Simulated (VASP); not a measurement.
AlN (wurtzite): the LDA highest Γ mode (no LO-TO splitting) against the volume, with shape and ions relaxed at each volume; LDA's own equilibrium is at 10.248 Å³/atom. VASP (PAW), 520 eV cut-off, 10×10×6 Γ-centred mesh, Gaussian smearing of 0.010 eV, potentials Al N.  Fit ln ω as a straight line in ln V.

```json
[
 {"V (Å³/atom)": "9.326", "ln(ω/cm⁻¹)": "6.7009"},
 {"V (Å³/atom)": "9.633", "ln(ω/cm⁻¹)": "6.6645"},
 {"V (Å³/atom)": "9.941", "ln(ω/cm⁻¹)": "6.6293"},
 {"V (Å³/atom)": "10.248", "ln(ω/cm⁻¹)": "6.5953"},
 {"V (Å³/atom)": "10.555", "ln(ω/cm⁻¹)": "6.5626"},
 {"V (Å³/atom)": "10.863", "ln(ω/cm⁻¹)": "6.5324"}
]
```

**Question.** Fit the rows as the text says and predict the value at 9.018.

**Answer.** The slope is -1.11, a mode Grüneisen parameter of 1.11. The line misses the rows by up to 0.0010 and gives 6.7376 at 9.018. The run gave 6.7384, +0.0008 from the line.

Left out are failed runs and those whose mesh is unfit for this quantity.

The compound is AlN in the wurtzite structure.
